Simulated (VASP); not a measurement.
Level of theory: PBE GGA, VASP's PBE PAW potentials (set 64) (plane waves; VASP).

VASP input:

File POSCAR:
```
HgS
1
    0.0000000000     2.9250000000     2.9250000000
    2.9250000000     0.0000000000     2.9250000000
    2.9250000000     2.9250000000     0.0000000000
Hg S
1 1
Direct
  0.0000000000   0.0000000000   0.0000000000
  0.2500000000   0.2500000000   0.2500000000
```

**KPOINTS**
```
Automatic mesh
0
Gamma
7 7 7
0 0 0
```

**INCAR**
```
LREAL=.False.   # projection in real space or not
ISIF=2   # forces and stress, cell fixed
LASPH=.True.
ISMEAR=0
ENCUT=400
SIGMA=0.05
LMAXMIX=6   # l cut-off of mixed one-centre charges
SYSTEM=HgS
PREC=Single
ALGO=Normal   # blocked Davidson
LCHARG=.False.
NELM=100   # most electronic steps
GGA=PE   # PBE
LWAVE=.False.
EDIFF=1E-6   # SCF stop (eV)
```

POTCAR, in this order: Hg S (PBE.64 set). Program: vasp_std.

Output of the run:

### OSZICAR
```
       N       E                     dE             d eps       ncg     rms          rms(c)
DAV:   1     0.993638239516E+02    0.99364E+02   -0.77982E+03   536   0.101E+03
DAV:   2    -0.100828596230E+01   -0.10037E+03   -0.95077E+02   610   0.264E+02
DAV:   3    -0.491994041573E+01   -0.39117E+01   -0.38980E+01   615   0.544E+01
DAV:   4    -0.494976149277E+01   -0.29821E-01   -0.29814E-01   590   0.488E+00
DAV:   5    -0.495019726528E+01   -0.43577E-03   -0.43577E-03   620   0.579E-01    0.111E+01
DAV:   6    -0.450880504073E+01    0.44139E+00   -0.93067E-01   780   0.151E+01    0.834E+00
DAV:   7    -0.450101194653E+01    0.77931E-02   -0.19964E-01   535   0.370E+00    0.368E+00
DAV:   8    -0.449898798879E+01    0.20240E-02   -0.23764E-02   570   0.231E+00    0.319E-01
DAV:   9    -0.449861501602E+01    0.37297E-03   -0.36311E-03   610   0.105E+00    0.116E-01
DAV:  10    -0.449861545201E+01   -0.43599E-06   -0.30167E-04   555   0.250E-01    0.666E-02
DAV:  11    -0.449862075372E+01   -0.53017E-05   -0.29357E-05   590   0.456E-02    0.699E-02
DAV:  12    -0.449862159557E+01   -0.84185E-06   -0.77487E-06   535   0.246E-02
   1 F= -.44986216E+01 E0= -.44985092E+01  d E =-.224872E-03
```

### OUTCAR
```
------------------------ aborting loop because EDIFF is reached ----------------------------------------
  FORCE on cell =-STRESS in cart. coord.  units (eV):
  Direction    XX          YY          ZZ          XY          YZ          ZX
  --------------------------------------------------------------------------------------
  Total        1.4812302      1.4812302      1.4812302      0.0000000     -0.0000000     -0.0000000
  in kB       47.4160690     47.4160690     47.4160690      0.0000000     -0.0000000     -0.0000000
  external PRESSURE =      47.4160690 kB  Pullay stress =       0.0000000 kB
  volume of cell :       50.05
      direct lattice vectors                 reciprocal lattice vectors
     0.000000000  2.925000000  2.925000000    -0.170940171  0.170940171  0.170940171
     2.925000000  0.000000000  2.925000000     0.170940171 -0.170940171  0.170940171
     2.925000000  2.925000000  0.000000000     0.170940171  0.170940171 -0.170940171
  FREE ENERGIE OF THE ION-ELECTRON SYSTEM (eV)
  ---------------------------------------------------
  free  energy   TOTEN  =        -4.4986215956 eV

  energy  without entropy=       -4.4983967234  energy(sigma->0) =       -4.49850916
```
(Selected blocks of OUTCAR.)

The compound is HgS in the zinc blende structure, metacinnabar; cinnabar is the stable form. The cell was not relaxed at this level. The run is one of a series of settings (PREC = Single against the base run), some of them coarse on purpose.
